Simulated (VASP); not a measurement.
Method: PBE GGA, VASP's PBE PAW potentials (set 64) (plane waves; VASP 6.6.1).

Input for VASP

File KPOINTS:
```
Automatic mesh
0
Gamma
4 3 1
0 0 0
```

POSCAR:
```
RbCl(110) slab
1.0
  4.7372197635   0.0000000000   0.0000000000
  0.0000000000   6.6994398906   0.0000000000
  0.0000000000   0.0000000000  34.2211564035
Rb Cl
8 8
Cartesian
  0.0000000000   0.0000000000   8.8204346207
  2.3686098817   3.3497199453  11.1890519612
  0.0000000000   0.0000000000  13.5576693016
  2.3686098817   3.3497199453  15.9262866421
  0.0000000000   0.0000000000  18.2948697614
  2.3686098817   3.3497199453  20.6634871019
  0.0000000000   0.0000000000  23.0321044423
  2.3686098817   3.3497199453  25.4007217828
  2.3686098817   0.0000000000  11.1890519612
  0.0000000000   3.3497199453   8.8204346207
  2.3686098817   0.0000000000  15.9262866421
  0.0000000000   3.3497199453  13.5576693016
  2.3686098817   0.0000000000  20.6634871019
  0.0000000000   3.3497199453  18.2948697614
  2.3686098817   0.0000000000  25.4007217828
  0.0000000000   3.3497199453  23.0321044423
```

**INCAR**
```
SYSTEM=RbCl(110) slab
PREC=Normal; ENCUT=400; LREAL=.FALSE.
LASPH=.TRUE.
EDIFF=1E-5; NELM=100; NELMIN=4
ALGO=Normal; LMAXMIX=4
ISMEAR=0; SIGMA=0.05
GGA=PE
IBRION=2; NSW=50; ISIF=2
EDIFFG=-0.03
LWAVE=.TRUE.; LCHARG=.FALSE.
DIPOL=0.5 0.5 0.5
LDIPOL=.TRUE.; IDIPOL=3
```

POTCAR, in this order: Rb_sv Cl (PBE.64 set). Program: vasp_std.

Output of the run:

### OSZICAR
```
       N       E                     dE             d eps       ncg     rms          rms(c)
DAV:   1     0.107101165576E+04    0.10710E+04   -0.44144E+04   992   0.108E+03
DAV:   2     0.109261705250E+03   -0.96175E+03   -0.94286E+03  1292   0.267E+02
DAV:   3    -0.507700704096E+02   -0.16003E+03   -0.15959E+03  1112   0.104E+02
DAV:   4    -0.561865774195E+02   -0.54165E+01   -0.54076E+01  1072   0.252E+01
DAV:   5    -0.565210859818E+02   -0.33451E+00   -0.33445E+00  1544   0.447E+00    0.830E+00
DAV:   6    -0.529448875156E+02    0.35762E+01   -0.78949E+00  1048   0.577E+00    0.668E+00
DAV:   7    -0.525777334071E+02    0.36715E+00   -0.13394E+00  1240   0.250E+00    0.475E+00
DAV:   8    -0.525038150093E+02    0.73918E-01   -0.29917E-01  1088   0.182E+00    0.833E-01
DAV:   9    -0.524836177528E+02    0.20197E-01   -0.12725E-01  1232   0.804E-01    0.455E-01
DAV:  10    -0.524799224447E+02    0.36953E-02   -0.28170E-02  1080   0.480E-01    0.298E-01
DAV:  11    -0.524776035554E+02    0.23189E-02   -0.13026E-02  1236   0.258E-01    0.112E-01
DAV:  12    -0.524788919536E+02   -0.12884E-02   -0.16115E-03  1240   0.104E-01    0.730E-02
DAV:  13    -0.524809757314E+02   -0.20838E-02   -0.23426E-03  1008   0.117E-01    0.518E-02
DAV:  14    -0.524821721325E+02   -0.11964E-02   -0.67577E-04  1188   0.655E-02    0.387E-02
DAV:  15    -0.524832092149E+02   -0.10371E-02   -0.23979E-04  1016   0.440E-02    0.159E-02
DAV:  16    -0.524837472509E+02   -0.53804E-03   -0.49179E-05   840   0.197E-02    0.125E-02
DAV:  17    -0.524843407439E+02   -0.59349E-03   -0.42059E-05   744   0.169E-02    0.685E-03
DAV:  18    -0.524844323963E+02   -0.91652E-04   -0.95525E-06   712   0.807E-03    0.573E-03
DAV:  19    -0.524845847646E+02   -0.15237E-03   -0.14503E-05   672   0.880E-03    0.345E-03
DAV:  20    -0.524846361769E+02   -0.51412E-04   -0.51760E-06   688   0.468E-03    0.320E-03
DAV:  21    -0.524846718209E+02   -0.35644E-04   -0.21993E-06   612   0.352E-03    0.125E-03
DAV:  22    -0.524847130793E+02   -0.41258E-04   -0.33814E-06   648   0.370E-03    0.197E-03
DAV:  23    -0.524847248355E+02   -0.11756E-04   -0.59447E-07   644   0.198E-03    0.130E-03
DAV:  24    -0.524847410481E+02   -0.16213E-04   -0.84632E-07   588   0.194E-03    0.810E-04
DAV:  25    -0.524847458710E+02   -0.48229E-05   -0.26183E-07   624   0.130E-03
   1 F= -.52484746E+02 E0= -.52484746E+02  d E =-.524847E+02
       N       E                     dE             d eps       ncg     rms          rms(c)
DAV:   1    -0.524900138576E+02   -0.52728E-02   -0.73827E-01   964   0.211E+00    0.256E-01
DAV:   2    -0.524920964421E+02   -0.20826E-02   -0.22688E-02  1016   0.440E-01    0.106E-01
DAV:   3    -0.524921036334E+02   -0.71914E-05   -0.97627E-04  1256   0.718E-02    0.689E-02
DAV:   4    -0.524920810196E+02    0.22614E-04   -0.15761E-04   984   0.332E-02    0.393E-02
DAV:   5    -0.524920906300E+02   -0.96104E-05   -0.33530E-05   832   0.154E-02
   2 F= -.52492091E+02 E0= -.52492091E+02  d E =-.734476E-02
       N       E                     dE             d eps       ncg     rms          rms(c)
DAV:   1    -0.524914436147E+02    0.63740E-03   -0.66361E+00   912   0.631E+00    0.780E-01
DAV:   2    -0.525103592128E+02   -0.18916E-01   -0.20585E-01   988   0.132E+00    0.323E-01
DAV:   3    -0.525103835428E+02   -0.24330E-04   -0.88300E-03  1320   0.218E-01    0.210E-01
DAV:   4    -0.525101109807E+02    0.27256E-03   -0.14375E-03  1032   0.101E-01    0.121E-01
DAV:   5    -0.525101631003E+02   -0.52120E-04   -0.32431E-04  1040   0.472E-02    0.392E-02
DAV:   6    -0.525102148897E+02   -0.51789E-04   -0.27480E-05   828   0.159E-02    0.179E-02
DAV:   7    -0.525102536075E+02   -0.38718E-04   -0.13619E-05   716   0.110E-02    0.577E-03
DAV:   8    -0.525102748660E+02   -0.21259E-04   -0.64869E-06   640   0.693E-03    0.550E-03
DAV:   9    -0.525102906703E+02   -0.15804E-04   -0.41621E-06   616   0.511E-03    0.314E-03
DAV:  10    -0.525102960915E+02   -0.54212E-05   -0.16275E-06   664   0.291E-03
   3 F= -.52510296E+02 E0= -.52510296E+02  d E =-.255502E-01
       N       E                     dE             d eps       ncg     rms          rms(c)
DAV:   1    -0.524512751638E+02    0.59016E-01   -0.26568E+01   912   0.126E+01    0.163E+00
DAV:   2    -0.525288667743E+02   -0.77592E-01   -0.84560E-01  1000   0.266E+00    0.665E-01
DAV:   3    -0.525287263596E+02    0.14041E-03   -0.36785E-02  1328   0.446E-01    0.433E-01
DAV:   4    -0.525274068377E+02    0.13195E-02   -0.56641E-03  1048   0.200E-01    0.248E-01
DAV:   5    -0.525275125635E+02   -0.10573E-03   -0.13654E-03  1112   0.957E-02    0.815E-02
DAV:   6    -0.525276309509E+02   -0.11839E-03   -0.11545E-04  1104   0.292E-02    0.335E-02
DAV:   7    -0.525277147169E+02   -0.83766E-04   -0.38894E-05   860   0.184E-02    0.107E-02
DAV:   8    -0.525277597289E+02   -0.45012E-04   -0.13626E-05   684   0.105E-02    0.101E-02
DAV:   9    -0.525277976697E+02   -0.37941E-04   -0.10149E-05   664   0.840E-03    0.614E-03
DAV:  10    -0.525278105377E+02   -0.12868E-04   -0.32696E-06   660   0.445E-03    0.209E-03
DAV:  11    -0.525278191463E+02   -0.86086E-05   -0.18503E-06   612   0.298E-03
   4 F= -.52527819E+02 E0= -.52527819E+02  d E =-.430733E-01
       N       E                     dE             d eps       ncg     rms          rms(c)
DAV:   1    -0.525260910752E+02    0.17195E-02   -0.71426E-01   920   0.206E+00    0.255E-01
DAV:   2    -0.525281213867E+02   -0.20303E-02   -0.22047E-02   988   0.430E-01    0.105E-01
DAV:   3    -0.525281285851E+02   -0.71983E-05   -0.94504E-04  1240   0.706E-02    0.679E-02
DAV:   4    -0.525281103388E+02    0.18246E-04   -0.17127E-04   976   0.341E-02    0.371E-02
DAV:   5    -0.525281227157E+02   -0.12377E-04   -0.33622E-05   832   0.149E-02    0.101E-02
DAV:   6    -0.525281314238E+02   -0.87081E-05   -0.25096E-06   636   0.522E-03
   5 F= -.52528131E+02 E0= -.52528131E+02  d E =-.433856E-01
       N       E                     dE             d eps       ncg     rms          rms(c)
DAV:   1    -0.525280477558E+02    0.74960E-04   -0.29670E-01   920   0.137E+00    0.197E-01
DAV:   2    -0.525290311527E+02   -0.98340E-03   -0.10985E-02  1036   0.306E-01    0.858E-02
DAV:   3    -0.525290003285E+02    0.30824E-04   -0.32880E-04  1176   0.489E-02    0.576E-02
DAV:   4    -0.525289595692E+02    0.40759E-04   -0.12493E-04   816   0.286E-02    0.340E-02
DAV:   5    -0.525289573797E+02    0.21895E-05   -0.28583E-05   808   0.140E-02
   6 F= -.52528957E+02 E0= -.52528957E+02  d E =-.825956E-03
```

### OUTCAR
```
------------------------ aborting loop because EDIFF is reached ----------------------------------------
  FORCE on cell =-STRESS in cart. coord.  units (eV):
  Direction    XX          YY          ZZ          XY          YZ          ZX
  --------------------------------------------------------------------------------------
  Total        0.8727903     -2.3980169     -0.4103807      0.0000000      0.0000000      0.0000000
  in kB        1.2875491     -3.5375787     -0.6053978      0.0000000      0.0000000      0.0000000
  external PRESSURE =      -0.9518092 kB  Pullay stress =       0.0000000 kB
  volume of cell :     1086.07
      direct lattice vectors                 reciprocal lattice vectors
     4.737219763  0.000000000  0.000000000     0.211094281  0.000000000  0.000000000
     0.000000000  6.699439891  0.000000000     0.000000000  0.149266210  0.000000000
     0.000000000  0.000000000 34.221156403     0.000000000  0.000000000  0.029221689
  FREE ENERGIE OF THE ION-ELECTRON SYSTEM (eV)
  ---------------------------------------------------
  free  energy   TOTEN  =       -52.5289573797 eV

  energy  without entropy=      -52.5289573797  energy(sigma->0) =      -52.52895738

 reached required accuracy - stopping structural energy minimisation
```
(Selected blocks of OUTCAR.)

File CONTCAR:
```
RbCl(110) slab
   1.00000000000000
     4.7372197634999997    0.0000000000000000    0.0000000000000000
     0.0000000000000000    6.6994398905999999    0.0000000000000000
     0.0000000000000000    0.0000000000000000   34.2211564034999967
  Rb              Cl
     8     8
Direct
     0.0000000000000000    0.0000000000000000    0.2603421965661052
     0.5000000000000000    0.5000000000000000    0.3246528348949502
     0.0000000000000000    0.0000000000000000    0.3964587970496278
     0.5000000000000000    0.5000000000000000    0.4652670700308931
     0.0000000000000000    0.0000000000000000    0.5347329299691069
     0.5000000000000000    0.5000000000000000    0.6035412029503721
     0.0000000000000000    0.0000000000000000    0.6753471651050498
     0.5000000000000000    0.5000000000000000    0.7396578034338949
     0.5000000000000000    0.0000000000000000    0.3246614354900756
     0.0000000000000000    0.5000000000000000    0.2591197546372281
     0.5000000000000000    0.0000000000000000    0.4651964280871263
     0.0000000000000000    0.5000000000000000    0.3966287768835556
     0.5000000000000000    0.0000000000000000    0.6033712231164445
     0.0000000000000000    0.5000000000000000    0.5348035719128736
     0.5000000000000000    0.0000000000000000    0.7408802453627717
     0.0000000000000000    0.5000000000000000    0.6753385645099242
```

The cell is a thin slab with vacuum, built from RbCl (rock salt): (110) face.
